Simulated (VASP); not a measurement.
Computed with PBE GGA, VASP's PBE PAW potentials (set 64) (plane waves; VASP).

Input for VASP

File KPOINTS:
```
Automatic mesh
0
G
  8 8 1
0 0 0
```

### POSCAR
```
Ge(111) slab
1.0
  4.0706487128   0.0000000000   0.0000000000
 -2.0353243564   3.5252850978   0.0000000000
  0.0000000000   0.0000000000  25.2328543594
Ge
6
direct
  0.6666670000   0.3333330000   0.3847450000
  0.0000000000   0.0000000000   0.3518150000
  0.3333330000   0.6666670000   0.5164650000
  0.6666670000   0.3333330000   0.4835350000
  0.0000000000   0.0000000000   0.6481850000
  0.3333330000   0.6666670000   0.6152550000
```

**INCAR**
```
SYSTEM = Ge(111) slab
PREC = Normal; ENCUT = 400; LREAL = .FALSE.
LASPH = .TRUE.
EDIFF = 1E-5; NELM = 100; NELMIN = 4
ALGO = Normal; LMAXMIX = 4
ISMEAR = 1; SIGMA = 0.1
GGA = PE
IBRION = 2; NSW = 50; ISIF = 2
EDIFFG = -0.03
LWAVE = .TRUE.; LCHARG = .FALSE.
DIPOL = 0.5 0.5 0.5
LDIPOL = .TRUE.; IDIPOL = 3
```

POTCAR, in this order: Ge_d (PBE.64 set). Program: vasp_std.

The resulting files:

OSZICAR:
```
...
DAV:   7    -0.253001808522E+02    0.97738E-01   -0.23465E-01  1184   0.107E+01    0.366E-01
DAV:   8    -0.253074218624E+02   -0.72410E-02   -0.85836E-02  1168   0.369E+00    0.251E-01
DAV:   9    -0.253078285324E+02   -0.40667E-03   -0.13555E-02  1232   0.267E+00    0.152E-01
DAV:  10    -0.253075001924E+02    0.32834E-03   -0.35228E-03  1184   0.259E+00    0.618E-02
DAV:  11    -0.253074458587E+02    0.54334E-04   -0.30296E-03  1408   0.932E-01    0.343E-02
DAV:  12    -0.253074671234E+02   -0.21265E-04   -0.91270E-04  1568   0.386E-01    0.180E-02
DAV:  13    -0.253076485448E+02   -0.18142E-03   -0.35367E-04  1088   0.248E-01    0.120E-02
DAV:  14    -0.253078370902E+02   -0.18855E-03   -0.12004E-04  1112   0.284E-01    0.875E-03
DAV:  15    -0.253080227077E+02   -0.18562E-03   -0.32592E-05   774   0.982E-02    0.479E-03
DAV:  16    -0.253081264167E+02   -0.10371E-03   -0.10169E-05   756   0.101E-01    0.235E-03
DAV:  17    -0.253081869117E+02   -0.60495E-04   -0.94011E-06   726   0.492E-02    0.171E-03
DAV:  18    -0.253082100096E+02   -0.23098E-04   -0.47752E-06   752   0.704E-02    0.111E-03
DAV:  19    -0.253082212109E+02   -0.11201E-04   -0.34385E-06   708   0.279E-02    0.643E-04
DAV:  20    -0.253082288018E+02   -0.75909E-05   -0.12920E-06   692   0.200E-02
   1 F= -.25308229E+02 E0= -.25309522E+02  d E =-.253082E+02
       N       E                     dE             d eps       ncg     rms          rms(c)
DAV:   1    -0.253166627529E+02   -0.84415E-02   -0.78668E+00  1152   0.157E+01    0.191E-01
DAV:   2    -0.253297127137E+02   -0.13050E-01   -0.13853E-01  1254   0.416E+00    0.111E-01
DAV:   3    -0.253314108933E+02   -0.16982E-02   -0.20871E-02  1244   0.291E+00    0.594E-02
DAV:   4    -0.253317362109E+02   -0.32532E-03   -0.40810E-03  1212   0.159E+00    0.362E-02
DAV:   5    -0.253320982071E+02   -0.36200E-03   -0.34418E-03  1588   0.666E-01    0.229E-02
DAV:   6    -0.253321203056E+02   -0.22098E-04   -0.20666E-04  1024   0.220E-01    0.128E-02
DAV:   7    -0.253321321560E+02   -0.11850E-04   -0.54188E-05   942   0.992E-02    0.316E-03
DAV:   8    -0.253321356796E+02   -0.35236E-05   -0.13939E-05   636   0.833E-02
   2 F= -.25332136E+02 E0= -.25332959E+02  d E =-.239069E-01
       N       E                     dE             d eps       ncg     rms          rms(c)
DAV:   1    -0.253321405781E+02   -0.84221E-05   -0.17141E+00  1152   0.728E+00    0.861E-02
DAV:   2    -0.253350742578E+02   -0.29337E-02   -0.30131E-02  1316   0.160E+00    0.491E-02
DAV:   3    -0.253352840827E+02   -0.20982E-03   -0.25845E-03  1254   0.105E+00    0.273E-02
DAV:   4    -0.253353127435E+02   -0.28661E-04   -0.36547E-04  1178   0.656E-01    0.150E-02
DAV:   5    -0.253353679429E+02   -0.55199E-04   -0.42799E-04  1430   0.174E-01    0.824E-03
DAV:   6    -0.253353698951E+02   -0.19522E-05   -0.12102E-05   542   0.443E-02
   3 F= -.25335370E+02 E0= -.25335918E+02  d E =-.271411E-01
       N       E                     dE             d eps       ncg     rms          rms(c)
DAV:   1    -0.253353806364E+02   -0.12694E-04   -0.60045E-02  1152   0.136E+00    0.157E-02
DAV:   2    -0.253354848538E+02   -0.10422E-03   -0.10747E-03  1328   0.297E-01    0.100E-02
DAV:   3    -0.253354920509E+02   -0.71971E-05   -0.81230E-05  1012   0.194E-01    0.559E-03
DAV:   4    -0.253354947971E+02   -0.27462E-05   -0.11646E-05   584   0.122E-01
   4 F= -.25335495E+02 E0= -.25336013E+02  d E =-.272660E-01
       N       E                     dE             d eps       ncg     rms          rms(c)
DAV:   1    -0.253364993902E+02   -0.10073E-02   -0.50475E-01  1182   0.402E+00    0.417E-02
DAV:   2    -0.253373386904E+02   -0.83930E-03   -0.86111E-03  1366   0.620E-01    0.205E-02
DAV:   3    -0.253373662543E+02   -0.27564E-04   -0.34167E-04  1236   0.212E-01    0.136E-02
DAV:   4    -0.253373688181E+02   -0.25639E-05   -0.48461E-05   954   0.307E-01
   5 F= -.25337369E+02 E0= -.25337887E+02  d E =-.187402E-02
       N       E                     dE             d eps       ncg     rms          rms(c)
DAV:   1    -0.253378774412E+02   -0.51119E-03   -0.95233E-02  1182   0.174E+00    0.175E-02
DAV:   2    -0.253380478000E+02   -0.17036E-03   -0.17446E-03  1382   0.276E-01    0.978E-03
DAV:   3    -0.253380501128E+02   -0.23128E-05   -0.32817E-05   858   0.724E-02    0.627E-03
DAV:   4    -0.253380510753E+02   -0.96248E-06   -0.10013E-05   634   0.878E-02
   6 F= -.25338051E+02 E0= -.25338569E+02  d E =-.255628E-02
       N       E                     dE             d eps       ncg     rms          rms(c)
DAV:   1    -0.253385244253E+02   -0.47431E-03   -0.37644E-01  1180   0.347E+00    0.352E-02
DAV:   2    -0.253391572464E+02   -0.63282E-03   -0.64696E-03  1358   0.533E-01    0.178E-02
DAV:   3    -0.253391780506E+02   -0.20804E-04   -0.25347E-04  1232   0.176E-01    0.122E-02
DAV:   4    -0.253391796432E+02   -0.15925E-05   -0.34822E-05   908   0.272E-01
   7 F= -.25339180E+02 E0= -.25339697E+02  d E =-.368485E-02
       N       E                     dE             d eps       ncg     rms          rms(c)
DAV:   1    -0.253378885256E+02    0.12895E-02   -0.15038E+00  1180   0.694E+00    0.716E-02
DAV:   2    -0.253404421853E+02   -0.25537E-02   -0.26114E-02  1340   0.108E+00    0.360E-02
DAV:   3    -0.253405114480E+02   -0.69263E-04   -0.90798E-04  1248   0.362E-01    0.235E-02
DAV:   4    -0.253405208067E+02   -0.93587E-05   -0.15376E-04  1194   0.515E-01    0.135E-02
DAV:   5    -0.253405299810E+02   -0.91743E-05   -0.90688E-05  1222   0.139E-01
   8 F= -.25340530E+02 E0= -.25341050E+02  d E =-.503518E-02
       N       E                     dE             d eps       ncg     rms          rms(c)
DAV:   1    -0.253404703080E+02    0.50499E-04   -0.12978E-01  1180   0.203E+00    0.205E-02
DAV:   2    -0.253406951999E+02   -0.22489E-03   -0.22965E-03  1350   0.309E-01    0.105E-02
DAV:   3    -0.253407020414E+02   -0.68415E-05   -0.82363E-05  1150   0.604E-02    0.749E-03
DAV:   4    -0.253407023045E+02   -0.26308E-06   -0.33790E-06   610   0.866E-02
   9 F= -.25340702E+02 E0= -.25341223E+02  d E =-.520751E-02
       N       E                     dE             d eps       ncg     rms          rms(c)
DAV:   1    -0.253400209087E+02    0.68113E-03   -0.12961E+00  1164   0.609E+00    0.614E-02
DAV:   2    -0.253423090369E+02   -0.22881E-02   -0.23688E-02  1426   0.111E+00    0.332E-02
DAV:   3    -0.253424568327E+02   -0.14780E-03   -0.17501E-03  1188   0.758E-01    0.199E-02
DAV:   4    -0.253424740833E+02   -0.17251E-04   -0.19372E-04  1024   0.334E-01    0.141E-02
DAV:   5    -0.253424874488E+02   -0.13366E-04   -0.84606E-05   974   0.197E-01    0.487E-03
DAV:   6    -0.253424931585E+02   -0.57097E-05   -0.57461E-05   830   0.130E-01
  10 F= -.25342493E+02 E0= -.25342940E+02  d E =-.179085E-02
       N       E                     dE             d eps       ncg     rms          rms(c)
DAV:   1    -0.253426485703E+02   -0.16112E-03   -0.65608E-02  1170   0.137E+00    0.125E-02
DAV:   2    -0.253427685274E+02   -0.11996E-03   -0.12501E-03  1322   0.279E-01    0.890E-03
DAV:   3    -0.253427765360E+02   -0.80086E-05   -0.10577E-04   972   0.230E-01    0.489E-03
DAV:   4    -0.253427785302E+02   -0.19941E-05   -0.18908E-05   628   0.983E-02
  11 F= -.25342779E+02 E0= -.25343210E+02  d E =-.207623E-02
       N       E                     dE             d eps       ncg     rms          rms(c)
DAV:   1    -0.253427232388E+02    0.53297E-04   -0.25964E-01  1166   0.271E+00    0.264E-02
DAV:   2    -0.253431881461E+02   -0.46491E-03   -0.48201E-03  1410   0.483E-01    0.155E-02
DAV:   3    -0.253432136912E+02   -0.25545E-04   -0.30976E-04  1194   0.337E-01    0.937E-03
DAV:   4    -0.253432178964E+02   -0.42052E-05   -0.41130E-05   862   0.163E-01
  12 F= -.25343218E+02 E0= -.25343625E+02  d E =-.251559E-02
```

OUTCAR:
```
------------------------ aborting loop because EDIFF is reached ----------------------------------------
  FORCE on cell =-STRESS in cart. coord.  units (eV):
  Direction    XX          YY          ZZ          XY          YZ          ZX
  --------------------------------------------------------------------------------------
  Total       -0.3759246     -0.3759246      0.0106853      0.0000000     -0.0000000      0.0000000
  in kB       -1.6633633     -1.6633632      0.0472797      0.0000000     -0.0000000      0.0000000
  external PRESSURE =      -1.0931489 kB  Pullay stress =       0.0000000 kB
  volume of cell :      362.10
      direct lattice vectors                 reciprocal lattice vectors
     4.070648713  0.000000000  0.000000000     0.245661090  0.141832500  0.000000000
    -2.035324356  3.525285098  0.000000000     0.000000000  0.283665001  0.000000000
     0.000000000  0.000000000 25.232854359     0.000000000  0.000000000  0.039630871
 POSITION                                       TOTAL-FORCE (eV/Angst)
 -----------------------------------------------------------------------------------
      2.03533      1.17509      9.63832        -0.000000      0.000000     -0.000587
      0.00000      0.00000      8.85284         0.000000     -0.000000     -0.007022
     -0.00000      2.35019     13.02178        -0.000000      0.000000      0.002977
      2.03533      1.17509     12.21108         0.000000     -0.000000     -0.002977
      0.00000      0.00000     16.38001         0.000000      0.000000      0.007022
     -0.00000      2.35019     15.59453         0.000000     -0.000000      0.000587
 -----------------------------------------------------------------------------------
    total drift:                                0.000000      0.000000      0.000000
  FREE ENERGIE OF THE ION-ELECTRON SYSTEM (eV)
  ---------------------------------------------------
  free  energy   TOTEN  =       -25.3432178964 eV

  energy  without entropy=      -25.3444383445  energy(sigma->0) =      -25.34362471

 reached required accuracy - stopping structural energy minimisation
```
(Selected blocks of OUTCAR.)

**CONTCAR**
```
Ge(111) slab
   1.00000000000000
     4.0706487127999997    0.0000000000000000    0.0000000000000000
    -2.0353243563999999    3.5252850977999999    0.0000000000000000
     0.0000000000000000    0.0000000000000000   25.2328543594000010
  Ge
     6
Direct
     0.6666669999999968    0.3333330000000032    0.3819751880300493
     0.0000000000000000    0.0000000000000000    0.3508459391297119
     0.3333330000000032    0.6666669999999968    0.5160643098225585
     0.6666669999999968    0.3333330000000032    0.4839356901774418
     0.0000000000000000    0.0000000000000000    0.6491540608702882
     0.3333330000000032    0.6666669999999968    0.6180248119699507
```

The cell is a thin slab with vacuum, built from Ge (diamond): (111) face.
